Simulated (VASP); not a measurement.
An input for Quantum ESPRESSO's pw.x (written as the equivalent of a VASP run, and not itself run):

```
&CONTROL
  calculation = 'vc-relax'
  pseudo_dir = './pseudo'
  outdir = './out'
  tprnfor = .true.
  tstress = .true.
  nstep = 40
  forc_conv_thr = 0.00039
/
&SYSTEM
  ibrav = 0
  nat = 3
  ntyp = 2
  ecutwfc = 76
  occupations = 'smearing'
  smearing = 'methfessel-paxton'
  degauss = 0.00735
  input_dft = 'pbe'
/
&ELECTRONS
  conv_thr = 7.3e-09
  electron_maxstep = 100
/
&IONS
/
&CELL
  press = 20
/
ATOMIC_SPECIES
  Al 26.982 Al.upf
  B 10.810 B.upf
CELL_PARAMETERS angstrom
     1.5031607   -2.6035503    0.0000000
     1.5031607    2.6035503   -0.0000000
    -0.0000000    0.0000000    3.2922172
ATOMIC_POSITIONS crystal
  Al   1.0000000  1.0000000  1.0000000
  B    0.3333330  0.6666670  0.5000000
  B    0.6666670  0.3333330  0.5000000
K_POINTS automatic
  12 12 8 0 0 0
```

Task: Translate this input to VASP (INCAR, KPOINTS, POSCAR, choice of POTCAR).

Result: Several could match; the one computed here: 
**POSCAR**
```
AlB2
1.0
  1.5031607221  -2.6035502789   0.0000000000
  1.5031607221   2.6035502789   0.0000000000
  0.0000000000   0.0000000000   3.2922172012
Al B
1 2
direct
  1.0000000000   1.0000000000   1.0000000000
  0.3333330000   0.6666670000   0.5000000000
  0.6666670000   0.3333330000   0.5000000000
```

### INCAR
```
SYSTEM = AlB2
PREC = Accurate; ENCUT = 600; LREAL = .False.
LASPH = .True.
EDIFF = 1E-7; NELM = 100; ALGO = Normal
ISMEAR = 1; SIGMA = 0.1
GGA = PE
IBRION = 2; NSW = 40; ISIF = 3
EDIFFG = -0.01; PSTRESS = 20
LWAVE = .False.; LCHARG = .False.
```

### KPOINTS
```
Automatic mesh
0
gamma
  12 12 8
0 0 0
```

POTCAR, in this order: Al B (PBE.64 set). Program: vasp_std.

The two are equivalent in intent, not identical: the potentials are each code's own (VASP's PAW set, PseudoDojo norm-conserving files in pw.x), so ENCUT and ecutwfc are chosen apart and not converted; conv_thr bounds pw.x's estimated SCF error, while EDIFF bounds the energy change between steps; forc_conv_thr acts on force components and is met together with etot_conv_thr.

The compound is AlB2 in the AlB2 type structure. This run relaxes it under an external pressure of 2 GPa. Symmetry was kept, so distortions that lower it aren't found.
